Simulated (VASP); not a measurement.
Crystal: LiGeN.

```
Li Ge N
1.0
     2.60805   -1.50608    0.00000
     2.60805    1.50608    0.00000
    -0.01454    0.00000    4.72990
Li Ge N
1 1 1
Direct
  0.84433 0.84433 0.01030
  0.17589 0.17589 0.53028
  0.50980 0.50980 0.74302
```

The cell was built by a generator and needn't be a form met in nature.

Base run:

| Item | Value |
| --- | --- |
| Program | VASP 6.6.1 |
| Functional | PBE |
| Potentials or basis | VASP PAW PBE potentials, release 64 (Li_sv, Ge_d, N) |
| Cutoff | 520 eV |
| k mesh | 8 × 8 × 4 |
| Occupations | gaussian, width 0.02 eV |
| Spin | no spin polarisation |

Its results: band gap on the k mesh 1.27 eV, indirect (least direct gap 2.11 eV); largest force 0.003 eV/Å.

Task: The run is repeated on the same cell with these changes: functional from PBE to HSE06; further incar settings from ALGO = Normal; EDIFF = 1e-07; NBANDS = 18 to ALGO = Normal; EDIFF = 1e-05; NBANDS = 18. What comes out?

Result: Band gap on the k mesh 2.06 eV, indirect (least direct gap 2.83 eV); largest force 0.672 eV/Å.

Caveats: the PAW data sets were made with another functional, which shifts forces and pressure a little (some runs).

A k mesh can miss the band edges.

Wall-clock times with 3 atoms in the input: PBE single point, 13 s; HSE06 single point, 25 min. They ran on 4 MPI ranks of Intel Xeon Platinum 8488C (Sapphire Rapids). Launch command: `mpirun -np 4 vasp_std > vasp.out`. Each time covers all that its run computed. The hosts were shared, so the times are rough.
